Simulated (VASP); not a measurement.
# SiRuCl (P4/nmm) in VASP: single point with PBE

Aim: the single point of SiRuCl with PBE.

Everything below comes from runs of VASP 6.6.1. Logs are shortened: lines on timing, memory, paths and dates and some standing lists are left out, and cuts for length are marked.

### Step 1. The cell of the first run

The structure is tetragonal, space group P4/nmm (No. 129). The conventional cell has a = 3.978 Å, b = 3.978 Å, c = 7.235 Å, α = 90.00°, β = 90.00°, γ = 90.00°. Si (site symmetry 4mm) is surrounded by 1 Ru at 2.12 Å. Ru (site symmetry 4mm) has 1 Si at 2.12 Å as nearest neighbours. Around Cl (site symmetry -4m2) lie 4 Si at 2.63 Å and 4 Cl at 2.81 Å.

The cell was built by a generator and needn't be a form met in nature.

### Step 2. Single point, PBE, collinear spin, typed start (species swapped into the RbCaAs type (P4/nmm, No. 129))

File INCAR:

```
PREC = Accurate
ENCUT = 520
EDIFF = 1E-7
ISMEAR = 0
SIGMA = 0.1
LREAL = F
LASPH = T
NELM = 150
ALGO = Normal
ISIF = 2
LWAVE = F
LCHARG = F
ISPIN = 2
MAGMOM = 0 0 1 1 0 0
LORBIT = 11
LMAXMIX = 4
GGA = PE
NBANDS = 38
```

File KPOINTS:

```
regular mesh
0
Gamma
  4 4 4
```

File POSCAR:

```
SiRuCl
1.0
    3.9784387024      0.0000000000      0.0000000000
    0.0000000000      3.9784387024      0.0000000000
    0.0000000000      0.0000000000      7.2352996796
Si Ru Cl
2 2 2
Direct
    0.5000000000      0.0000000000      0.2381682832
    0.0000000000      0.5000000000      0.7618317168
    0.0000000000      0.5000000000      0.4691585051
    0.5000000000      0.0000000000      0.5308414949
    0.5000000000      0.5000000000      0.0000000000
    0.0000000000      0.0000000000      0.0000000000
```

Potentials or basis: VASP PAW PBE potentials, release 64 (Si, Ru_pv, Cl).

Run with:

```console
> cat potpaw_PBE.64/Si/POTCAR potpaw_PBE.64/Ru_pv/POTCAR potpaw_PBE.64/Cl/POTCAR > POTCAR
> mpirun -np 1 vasp_std > vasp.out
```

OUTCAR:

```text
PREC = Accurate
   ENCUT = 520
   EDIFF = 1E-7
   ISMEAR = 0
   LREAL = F
   LASPH = T
   NELM = 150
   ISIF = 2
   ISPIN = 2
   LORBIT = 11
   GGA = PE

 ion  position               nearest neighbor table
   1  0.500  0.000  0.238-   4 2.12   5 2.63   6 2.63   5 2.63   6 2.63
   2  0.000  0.500  0.762-   3 2.12   5 2.63   6 2.63   6 2.63   5 2.63
   3  0.000  0.500  0.469-   2 2.12   4 2.85   4 2.85   4 2.85   4 2.85
   4  0.500  0.000  0.531-   1 2.12   3 2.85   3 2.85   3 2.85   3 2.85
   5  0.500  0.500  0.000-   1 2.63   2 2.63   1 2.63   2 2.63
   6  0.000  0.000  0.000-   1 2.63   2 2.63   2 2.63   1 2.63

  LATTYP: Found a simple tetragonal cell.
 ALAT       =     3.9784387024
 C/A-ratio  =     1.8186279143

  Lattice vectors:

 A1 = (   3.9784387024,   0.0000000000,   0.0000000000)
 A2 = (   0.0000000000,   3.9784387024,   0.0000000000)
 A3 = (   0.0000000000,   0.0000000000,   7.2352996796)

Analysis of symmetry for initial positions (statically):
=====================================================================
 Subroutine PRICEL returns:
 Original cell was already a primitive cell.

 Routine SETGRP: Setting up the symmetry group for a
 simple tetragonal supercell.

 Subroutine GETGRP returns: Found 16 space group operations
 (whereof  8 operations were pure point group operations)
 out of a pool of 16 trial point group operations.

The static configuration has the point symmetry D_2d.
 The point group associated with its full space group is D_4h.

Analysis of symmetry for dynamics (positions and initial velocities):
=====================================================================
 Subroutine PRICEL returns:
 Original cell was already a primitive cell.

 Routine SETGRP: Setting up the symmetry group for a
 simple tetragonal supercell.

 Subroutine GETGRP returns: Found 16 space group operations
 (whereof  8 operations were pure point group operations)
 out of a pool of 16 trial point group operations.

The dynamic configuration has the point symmetry D_2d.
 The point group associated with its full space group is D_4h.

Analysis of structural, dynamic, and magnetic symmetry:
=====================================================================
 Subroutine PRICEL returns:
 Original cell was already a primitive cell.

 Routine SETGRP: Setting up the symmetry group for a
 simple tetragonal supercell.

 Subroutine GETGRP returns: Found 16 space group operations
 (whereof  8 operations were pure point group operations)
 out of a pool of 16 trial point group operations.

The overall configuration has the point symmetry D_2d.
 The point group associated with its full space group is D_4h.

 Subroutine INISYM returns: Found 16 space group operations
 (whereof  8 operations are pure point group operations),
 and found     1 'primitive' translations

----------------------------------------------------------------------------------------

                                     Primitive cell

  volume of cell :     114.5201

  direct lattice vectors                    reciprocal lattice vectors
     3.978438702  0.000000000  0.000000000     0.251354884  0.000000000  0.000000000
     0.000000000  3.978438702  0.000000000     0.000000000  0.251354884  0.000000000
     0.000000000  0.000000000  7.235299680     0.000000000  0.000000000  0.138211276

  length of vectors
     3.978438702  3.978438702  7.235299680     0.251354884  0.251354884  0.138211276

  position of ions in fractional coordinates (direct lattice)
     0.500000000  0.000000000  0.238168283
     0.000000000  0.500000000  0.761831717
     0.000000000  0.500000000  0.469158505
     0.500000000  0.000000000  0.530841495
     0.500000000  0.500000000  0.000000000
     0.000000000  0.000000000  0.000000000

  ion indices of the primitive-cell ions
   primitive index   ion index
                 1           1
                 2           2
                 3           3
                 4           4
                 5           5
                 6           6

[... 33 lines left out ...]
  0.500000  0.500000  0.000000      1.000000
[... 10 lines left out ...]
  0.500000  0.250000  0.500000      4.000000
  0.500000  0.500000  0.500000      1.000000
   k-points           NKPTS =     18   k-points in BZ     NKDIM =     18   number of bands    NBANDS=     38
   number of dos      NEDOS =    301   number of ions     NIONS =      6
   total plane-waves  NPLWV =  48600
   dimension x,y,z NGX =    30 NGY =   30 NGZ =   54
   dimension x,y,z NGXF=    60 NGYF=   60 NGZF=  108
   ions per type =               2   2   2
   NGX,Y,Z   is equivalent  to a cutoff of  12.54, 12.54, 12.41 a.u.
   NGXF,Y,Z  is equivalent  to a cutoff of  25.07, 25.07, 24.82 a.u.
 SYSTEM =  unknown system
   PREC   = accura    normal or accurate (medium, high low for compatibility)
   ISTART =      0    job   : 0-new  1-cont  2-samecut
   ICHARG =      2    charge: 1-file 2-atom 10-const
   ISPIN  =      2    spin polarized calculation?
   LNONCOLLINEAR =      F non collinear calculations
   LSORBIT =      F    spin-orbit coupling
   LASPH  =      T    aspherical Exc in radial PAW
   ENCUT  =  520.0 eV  38.22 Ry    6.18 a.u.   7.40  7.40 13.45*2*pi/ulx,y,z
   NELM   =    150;   NELMIN=  2; NELMDL= -5     # of ELM steps
   EDIFF  = 0.1E-06   stopping-criterion for ELM
   LREAL  =      F    real-space projection
   EDIFFG = 0.1E-05   stopping-criterion for IOM
   NSW    =      0    number of steps for IOM
   IBRION =     -1    ionic relax: 0-MD 1-quasi-New 2-CG
   NFREE  =      0    steps in history (QN), initial steepest desc. (CG)
   ISIF   =      2    stress and relaxation
   ISYM   =      2    0-nonsym 1-usesym 2-fastsym
   POTIM  = 0.5000    time-step for ionic-motion
   TEBEG  =    0.0;   TEEND  =   0.0 temperature during run
   PSTRESS=    0.0 pullay stress
   NELECT =      50.0000    total number of electrons
   NUPDOWN=      -1.0000    fix difference up-down
   EMIN   =  10.00;   EMAX   =-10.00  energy-range for DOS
   EFERMI =   0.00;   METHOD = LEGACY
   ISMEAR =     0;   SIGMA  =   0.10  broadening in eV -4-tet -1-fermi 0-gaus
   EFERMI_NEDOS =   21; number of points for ismear=-14 and -15
   IALGO  =     38    algorithm
   IMIX   =      4    mixing-type and parameters
     AMIX     =   0.40;   BMIX     =  1.00
     AMIX_MAG =   1.60;   BMIX_MAG =  1.00
  volume/ion in A,a.u.               =      19.09       128.80
  Fermi-wavevector in a.u.,A,eV,Ry     =   1.241950  2.346946 20.986177  1.542441
  Thomas-Fermi vector in A             =   2.376326
   LORBIT       =     11    0 simple, 1 ext, 2 COOP (PROOUT), +10 PAW based schemes
   GGA     = PE    functional components
   LHFCALC =     F    Hartree Fock is set to
   AEXX    =    0.0000 exact exchange contribution
   IVDW    =     0    specifies the selected vdW correction
   LEPSILON=     F    determine dielectric tensor
   LRPA    =     F    only Hartree local field effects (RPA)
 spin polarized calculation
 Gauss-broadening in eV      SIGMA  =   0.10
  energy-cutoff  :      520.00
  volume of cell :      114.52
 maximum number of plane-waves:      3114
 NGX is ok and might be reduce to    30
   NGX = 15   NGY = 15   NGZ = 27

 number of electron      49.9999986 magnetization      -0.0003024

 number of electron      49.9999986 magnetization       0.0001249

 Free energy of the ion-electron system (eV)
  ---------------------------------------------------
  ext. energy  EPLUGINS =         0.00000000
  ---------------------------------------------------
  free energy    TOTEN  =       -28.33284145 eV

  energy without entropy =      -28.30943942  energy(sigma->0) =      -28.32114044

 E-fermi :   6.6793     XC(G=0): -10.4987

 val. band max:        6.6587153807   @ k =   0.0000   0.0000   0.0000
 cond. band min:       6.6975557605   @ k =   0.2500   0.2500   0.0000
 fundamental gap:      0.0388403797
 Fermi energy:         6.6793314984

 spin component 1

 k-point     1 :       0.0000    0.0000    0.0000
  band No.  band energies     occupation
      1     -35.6391      1.00000
      2     -35.6391      1.00000
      3     -35.5613      1.00000
      4     -35.5127      1.00000
      5     -35.3758      1.00000
      6     -35.3758      1.00000
[... 709 lines left out ...]
     36      13.0321      0.00000
     37      15.8174      0.00000
 Fermi energy:         6.6793314984

 spin component 2

 k-point     1 :       0.0000    0.0000    0.0000
  band No.  band energies     occupation
      1     -35.6391      1.00000
      2     -35.6391      1.00000
      3     -35.5612      1.00000
      4     -35.5127      1.00000
      5     -35.3758      1.00000
      6     -35.3758      1.00000
[... 709 lines left out ...]
     36      13.0321      0.00000
     37      15.8174      0.00000
 [bands above 37 left out]

------------------------ aborting loop because EDIFF is reached ----------------------------------------

  FORCE on cell =-STRESS in cart. coord.  units (eV):
  Direction    XX          YY          ZZ          XY          YZ          ZX
  --------------------------------------------------------------------------------------
  -------------------------------------------------------------------------------------
  Total       -0.0452579     -0.0452579      0.3282577      0.0000000      0.0000000      0.0000000
  in kB       -0.6331741     -0.6331741      4.5924411      0.0000000      0.0000000      0.0000000
  external PRESSURE =       1.1086976 kB  Pullay stress =       0.0000000 kB

 VOLUME and BASIS-vectors are now :
 -----------------------------------------------------------------------------
  energy-cutoff  :      520.00
  volume of cell :      114.52
      direct lattice vectors                 reciprocal lattice vectors
     3.978438702  0.000000000  0.000000000     0.251354884  0.000000000  0.000000000
     0.000000000  3.978438702  0.000000000     0.000000000  0.251354884  0.000000000
     0.000000000  0.000000000  7.235299680     0.000000000  0.000000000  0.138211276

 POSITION                                       TOTAL-FORCE (eV/Angst)
 -----------------------------------------------------------------------------------
      1.98922      0.00000      1.72322         0.000000     -0.000000     -0.060119
      0.00000      1.98922      5.51208         0.000000      0.000000      0.060119
      0.00000      1.98922      3.39450         0.000000     -0.000000     -0.086341
      1.98922      0.00000      3.84080         0.000000     -0.000000      0.086341
      1.98922      1.98922      0.00000         0.000000     -0.000000      0.000000
      0.00000      0.00000      0.00000        -0.000000      0.000000      0.000000
 -----------------------------------------------------------------------------------
    total drift:                                0.000000      0.000000      0.000000

  FREE ENERGIE OF THE ION-ELECTRON SYSTEM (eV)
  ---------------------------------------------------
  free  energy   TOTEN  =       -28.3328414499 eV

  energy  without entropy=      -28.3094394209  energy(sigma->0) =      -28.32114044

 total charge

# of ion       s       p       d       tot
------------------------------------------
    1        0.889   0.630   0.000   1.519
    2        0.889   0.630   0.000   1.519
    3        0.310   6.136   6.112  12.557
    4        0.310   6.136   6.112  12.557
    5        1.631   3.473   0.000   5.104
    6        1.631   3.473   0.000   5.104
--------------------------------------------------
tot          5.659  20.478  12.223  38.360

 magnetization (x)

# of ion       s       p       d       tot
------------------------------------------
    1        0.000   0.000   0.000   0.000
    2        0.000   0.000   0.000   0.000
    3        0.000  -0.000   0.000   0.000
    4        0.000  -0.000   0.000   0.000
    5       -0.000   0.000   0.000   0.000
    6       -0.000   0.000   0.000   0.000
--------------------------------------------------
tot          0.000   0.000   0.000   0.000
```

It took 2.9 min on 1 thread of Intel Xeon Platinum 8259CL at 2.50GHz (Skylake/Cascade Lake), shared host; peak memory 0.31 GiB.

What came out:

```yaml
Free_energy: -28.3328 eV
Pressure: 0.1 GPa
Largest_force: 0.086 eV/Å
Band_gap_on_the_k_mesh: none (metal or under the smearing width)
Net_moment: 0.00 μB per cell
Valence_electrons_inside_the_program's_atomic_spheres: Si 1.52; Ru 12.56; Cl 5.10
```

Forces on the atoms (eV/Å):
```
Si   0.000  0.000 -0.060
Si   0.000  0.000  0.060
Ru   0.000  0.000 -0.086
Ru   0.000  0.000  0.086
Cl   0.000  0.000  0.000
Cl   0.000  0.000  0.000
```

Caveat: the k mesh is coarse (spacing up to 0.39 Å⁻¹), so the values aren't converged.
